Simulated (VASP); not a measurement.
# VAuO3 (Pm-3m) in VASP: single point with LDA

Aim: the single point of VAuO3 with LDA.

Everything below comes from runs of VASP 6.6.1. Logs are shortened: lines on timing, memory, paths and dates and some standing lists are left out, and cuts for length are marked.

## 1. Starting point

It takes space group Pm-3m (No. 221, cubic). Conventional cell: a = 3.880 Å, b = 3.880 Å, c = 3.880 Å, α = 90.00°, β = 90.00°, γ = 90.00°. Au (site symmetry m-3m) is surrounded by 12 O at 2.74 Å. V (site symmetry m-3m) has 6 O at 1.94 Å as nearest neighbours. Around O (site symmetry 4/mmm) lie 2 V at 1.94 Å.

The cell comes from a database or a generator and needn't be the stable form of this composition.

## 2. Single point, LDA

INCAR reads:

```
PREC     = Accurate       # precision mode
ENCUT    = 520            # plane-wave cutoff, eV
EDIFF    = 1E-6           # SCF threshold, eV
ISMEAR   = 0              # smearing method
SIGMA    = 0.05           # smearing width, eV
LREAL    = False          # projectors in reciprocal space
LASPH    = True           # aspherical terms in the spheres
NELM     = 80             # most SCF steps
ALGO     = Normal         # electronic algorithm
ISIF     = 2              # what is computed and relaxed
LWAVE    = False          # write WAVECAR
LCHARG   = False          # write CHGCAR
GGA      = CA             # functional
NBANDS   = 29             # bands
```

KPOINTS reads:

```
Automatic mesh
0
Gamma
  4 4 4
```

POSCAR reads:

```
VAuO3
1.0
    3.8800000000      0.0000000000      0.0000000000
    0.0000000000      3.8800000000      0.0000000000
    0.0000000000      0.0000000000      3.8800000000
Au V O
1 1 3
Direct
    0.0000000000      0.0000000000      0.0000000000
    0.5000000000      0.5000000000      0.5000000000
    0.5000000000      0.5000000000      0.0000000000
    0.5000000000      0.0000000000      0.5000000000
    0.0000000000      0.5000000000      0.5000000000
```

Potentials or basis: VASP PAW LDA potentials, release 64 (Au, V_sv, O).

Launch:

```
cat potpaw_LDA.64/Au/POTCAR potpaw_LDA.64/V_sv/POTCAR potpaw_LDA.64/O/POTCAR > POTCAR
mpirun -np 1 vasp_std > vasp.out
```

OUTCAR:

```text
PREC = Accurate
   ENCUT = 520
   EDIFF = 1E-6
   ISMEAR = 0
   LREAL = False
   LASPH = True
   NELM = 80
   ISIF = 2
   GGA = CA

 ion  position               nearest neighbor table
   1  0.000  0.000  0.000-   3 2.74   4 2.74   5 2.74   4 2.74   5 2.74   3 2.74   5 2.74   5 2.74
                             3 2.74   4 2.74   4 2.74   3 2.74
   2  0.500  0.500  0.500-   3 1.94   4 1.94   5 1.94   3 1.94   4 1.94   5 1.94
   3  0.500  0.500  0.000-   2 1.94   2 1.94   1 2.74   1 2.74   1 2.74   1 2.74
   4  0.500  0.000  0.500-   2 1.94   2 1.94   1 2.74   1 2.74   1 2.74   1 2.74
   5  0.000  0.500  0.500-   2 1.94   2 1.94   1 2.74   1 2.74   1 2.74   1 2.74

  LATTYP: Found a simple cubic cell.
 ALAT       =     3.8800000000

  Lattice vectors:

 A1 = (   3.8800000000,   0.0000000000,   0.0000000000)
 A2 = (   0.0000000000,   3.8800000000,   0.0000000000)
 A3 = (   0.0000000000,   0.0000000000,   3.8800000000)

Analysis of symmetry for initial positions (statically):
=====================================================================
 Subroutine PRICEL returns:
 Original cell was already a primitive cell.

 Routine SETGRP: Setting up the symmetry group for a
 simple cubic supercell.

 Subroutine GETGRP returns: Found 48 space group operations
 (whereof 48 operations were pure point group operations)
 out of a pool of 48 trial point group operations.

The static configuration has the point symmetry O_h .

Analysis of symmetry for dynamics (positions and initial velocities):
=====================================================================
 Subroutine PRICEL returns:
 Original cell was already a primitive cell.

 Routine SETGRP: Setting up the symmetry group for a
 simple cubic supercell.

 Subroutine GETGRP returns: Found 48 space group operations
 (whereof 48 operations were pure point group operations)
 out of a pool of 48 trial point group operations.

The dynamic configuration has the point symmetry O_h .

 Subroutine INISYM returns: Found 48 space group operations
 (whereof 48 operations are pure point group operations),
 and found     1 'primitive' translations

----------------------------------------------------------------------------------------

                                     Primitive cell

[... 80 lines left out ...]
   NELM   =     80;   NELMIN=  2; NELMDL= -5     # of ELM steps
   EDIFF  = 0.1E-05   stopping-criterion for ELM
   LREAL  =      F    real-space projection
   EDIFFG = 0.1E-04   stopping-criterion for IOM
   NSW    =      0    number of steps for IOM
   IBRION =     -1    ionic relax: 0-MD 1-quasi-New 2-CG
   NFREE  =      0    steps in history (QN), initial steepest desc. (CG)
   ISIF   =      2    stress and relaxation
   ISYM   =      2    0-nonsym 1-usesym 2-fastsym
   POTIM  = 0.5000    time-step for ionic-motion
   TEBEG  =    0.0;   TEEND  =   0.0 temperature during run
   PSTRESS=    0.0 pullay stress
   NELECT =      42.0000    total number of electrons
   NUPDOWN=      -1.0000    fix difference up-down
   EMIN   =  10.00;   EMAX   =-10.00  energy-range for DOS
   EFERMI =   0.00;   METHOD = LEGACY
   ISMEAR =     0;   SIGMA  =   0.05  broadening in eV -4-tet -1-fermi 0-gaus
   EFERMI_NEDOS =   21; number of points for ismear=-14 and -15
   IALGO  =     38    algorithm
   IMIX   =      4    mixing-type and parameters
     AMIX     =   0.40;   BMIX     =  1.00
     AMIX_MAG =   1.60;   BMIX_MAG =  1.00
  volume/ion in A,a.u.               =      11.68        78.84
  Fermi-wavevector in a.u.,A,eV,Ry     =   1.466649  2.771565 29.266940  2.151059
  Thomas-Fermi vector in A             =   2.582361
   LORBIT       =      0    0 simple, 1 ext, 2 COOP (PROOUT), +10 PAW based schemes
   GGA     = CA    functional components
   LHFCALC =     F    Hartree Fock is set to
   AEXX    =    0.0000 exact exchange contribution
   IVDW    =     0    specifies the selected vdW correction
   LEPSILON=     F    determine dielectric tensor
   LRPA    =     F    only Hartree local field effects (RPA)
 non-spin polarized calculation
 Gauss-broadening in eV      SIGMA  =   0.05
  energy-cutoff  :      520.00
  volume of cell :       58.41
 maximum number of plane-waves:      1596
 NGX is ok and might be reduce to    30
   NGX = 15   NGY = 15   NGZ = 15

 number of electron      42.0000015 magnetization

 Free energy of the ion-electron system (eV)
  ---------------------------------------------------
  ext. energy  EPLUGINS =         0.00000000
  ---------------------------------------------------
  free energy    TOTEN  =       -36.87260608 eV

  energy without entropy =      -36.86768548  energy(sigma->0) =      -36.87014578

 E-fermi :   4.7607     XC(G=0): -12.2143

 val. band max:        4.7541400336   @ k =   0.2500   0.0000   0.0000
 cond. band min:       4.8113324438   @ k =   0.0000   0.0000   0.0000
 fundamental gap:      0.0571924102
 Fermi energy:         4.7607378651

 k-point     1 :       0.0000    0.0000    0.0000
  band No.  band energies     occupation
      1     -59.9386      2.00000
      2     -34.1413      2.00000
      3     -34.1413      2.00000
      4     -34.1413      2.00000
      5     -13.3860      2.00000
      6     -12.0804      2.00000
[... 309 lines left out ...]
     28      14.9068      0.00000
     29      14.9068      0.00000

------------------------ aborting loop because EDIFF is reached ----------------------------------------

  FORCE on cell =-STRESS in cart. coord.  units (eV):
  Direction    XX          YY          ZZ          XY          YZ          ZX
  --------------------------------------------------------------------------------------
  -------------------------------------------------------------------------------------
  Total       -8.0517314     -8.0517314     -8.0517314     -0.0000000      0.0000000      0.0000000
  in kB     -220.8537026   -220.8537026   -220.8537026     -0.0000000      0.0000000      0.0000000
  external PRESSURE =    -220.8537026 kB  Pullay stress =       0.0000000 kB

 VOLUME and BASIS-vectors are now :
 -----------------------------------------------------------------------------
  energy-cutoff  :      520.00
  volume of cell :       58.41
      direct lattice vectors                 reciprocal lattice vectors
     3.880000000  0.000000000  0.000000000     0.257731959  0.000000000  0.000000000
     0.000000000  3.880000000  0.000000000     0.000000000  0.257731959  0.000000000
     0.000000000  0.000000000  3.880000000     0.000000000  0.000000000  0.257731959

 POSITION                                       TOTAL-FORCE (eV/Angst)
 -----------------------------------------------------------------------------------
      0.00000      0.00000      0.00000         0.000000      0.000000      0.000000
      1.94000      1.94000      1.94000         0.000000      0.000000      0.000000
      1.94000      1.94000      0.00000         0.000000      0.000000      0.000000
      1.94000      0.00000      1.94000         0.000000      0.000000      0.000000
      0.00000      1.94000      1.94000         0.000000      0.000000      0.000000
 -----------------------------------------------------------------------------------
    total drift:                                0.000000      0.000000     -0.000000

  FREE ENERGIE OF THE ION-ELECTRON SYSTEM (eV)
  ---------------------------------------------------
  free  energy   TOTEN  =       -36.8726060838 eV

  energy  without entropy=      -36.8676854810  energy(sigma->0) =      -36.87014578
```

stdout:

```text
POSCAR found type information on POSCAR AuV O
 POSCAR found :  3 types and       5 ions
 scaLAPACK will be used
 LDA part: xc-table for (Slater(with rela. corr.)+CA(PZ))
 , standard interpolation
 POSCAR, INCAR and KPOINTS ok, starting setup
 FFT: planning ... GRIDC
 FFT: planning ... GRID_SOFT
 FFT: planning ... GRID
 WAVECAR not read
 entering main loop
```

It took 18 s on 1 thread of AMD EPYC 7R13 (Zen 3), shared host; peak memory 0.13 GiB.

What came out:

```
Free energy            : -36.8726 eV
Pressure               : -22.1 GPa
Band gap on the k mesh : none (metal or under the smearing width)
```

Caveat: the k mesh is coarse (spacing up to 0.40 Å⁻¹), so the values aren't converged; so large a pressure means that the cell lies far from this level's equilibrium, or that cutoff or potentials fall short; the run has no spin polarisation; semilocal functionals often make such compounds metallic where correlation or magnetic order opens a gap, which also shifts bond lengths.
